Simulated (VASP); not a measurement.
Method: PBEsol GGA, VASP's PBE PAW potentials (set 64) (plane waves; VASP 6.6.1).

VASP input:

### KPOINTS
```
Automatic
0
gamma
7 7 7
0 0 0
```

POSCAR:
```
Mg2Ge
4.4974510
  0.0000000000   0.7071067427   0.7071067427
  0.7071067427   0.0000000000   0.7071067427
  0.7071067427   0.7071067427   0.0000000000
Mg Ge
2 1
Cartesian
  0.3535533713   0.3535533713   0.3535533713
  1.0606601140   1.0606601140   1.0606601140
  0.0000000000   0.0000000000   0.0000000000
```

**INCAR**
```
GGA = PS   # PBEsol
NEDOS = 601
LCHARG = .TRUE.
ENCUT = 520
LORBIT = 11   # lm-projected
LWAVE = .FALSE.
LREAL = .FALSE.
PREC = Accurate
ALGO = Normal   # blocked Davidson
ISMEAR = -5   # tetrahedra, Bloechl
LMAXMIX = 4
EDIFF = 1E-7   # SCF stop (eV)
LASPH = .TRUE.   # aspherical one-centre terms
SYSTEM = Mg2Ge
ISIF = 2   # forces and stress, cell fixed
NELM = 100   # most electronic steps
```

POTCAR, in this order: Mg Ge_d (PBE.64 set). Program: vasp_std.

Output of the run:

### OSZICAR
```
       N       E                     dE             d eps       ncg     rms          rms(c)
DAV:   1     0.787951770272E+02    0.78795E+02   -0.88939E+03   525   0.230E+03
DAV:   2     0.294084198501E+00   -0.78501E+02   -0.76526E+02   530   0.443E+02
DAV:   3    -0.948114088614E+01   -0.97752E+01   -0.97181E+01   665   0.985E+01
DAV:   4    -0.976185395562E+01   -0.28071E+00   -0.28065E+00   585   0.180E+01
DAV:   5    -0.976787777056E+01   -0.60238E-02   -0.60234E-02   684   0.280E+00    0.333E+00
DAV:   6    -0.933201502938E+01    0.43586E+00   -0.57984E-01   640   0.386E+00    0.171E+00
DAV:   7    -0.923699932925E+01    0.95016E-01   -0.29748E-01   650   0.392E+00    0.511E-01
DAV:   8    -0.923544098196E+01    0.15583E-02   -0.15951E-02   620   0.220E+00    0.114E-01
DAV:   9    -0.923515564646E+01    0.28534E-03   -0.13058E-03   660   0.720E-01    0.245E-02
DAV:  10    -0.923515115036E+01    0.44961E-05   -0.56519E-05   580   0.665E-02    0.774E-03
DAV:  11    -0.923515444237E+01   -0.32920E-05   -0.71741E-06   640   0.296E-02    0.334E-03
DAV:  12    -0.923515429932E+01    0.14305E-06   -0.13594E-06   625   0.133E-02    0.804E-04
DAV:  13    -0.923515426495E+01    0.34371E-07   -0.10140E-07   472   0.215E-03
   1 F= -.92351543E+01 E0= -.92351543E+01  d E =0.000000E+00
```

OUTCAR:
```
------------------------ aborting loop because EDIFF is reached ----------------------------------------
  FORCE on cell =-STRESS in cart. coord.  units (eV):
  Direction    XX          YY          ZZ          XY          YZ          ZX
  --------------------------------------------------------------------------------------
  Total       -0.0143941     -0.0143941     -0.0143941      0.0000000      0.0000000     -0.0000000
  in kB       -0.3585188     -0.3585188     -0.3585188      0.0000000      0.0000000     -0.0000000
  external PRESSURE =      -0.3585188 kB  Pullay stress =       0.0000000 kB
  volume of cell :       64.33
      direct lattice vectors                 reciprocal lattice vectors
     0.000000000  3.180177927  3.180177927    -0.157223907  0.157223907  0.157223907
     3.180177927  0.000000000  3.180177927     0.157223907 -0.157223907  0.157223907
     3.180177927  3.180177927  0.000000000     0.157223907  0.157223907 -0.157223907
  FREE ENERGIE OF THE ION-ELECTRON SYSTEM (eV)
  ---------------------------------------------------
  free  energy   TOTEN  =        -9.2351542649 eV

  energy  without entropy=       -9.2351542649  energy(sigma->0) =       -9.23515426

 total charge

# of ion       s       p       d       tot
------------------------------------------
    1        0.181   0.140   0.024   0.345
    2        0.181   0.140   0.024   0.345
    3        1.114   1.381   9.963  12.458
--------------------------------------------------
tot          1.477   1.661  10.011  13.148
```
(Selected blocks of OUTCAR.)

The compound is Mg2Ge in the antifluorite structure. It was relaxed first.
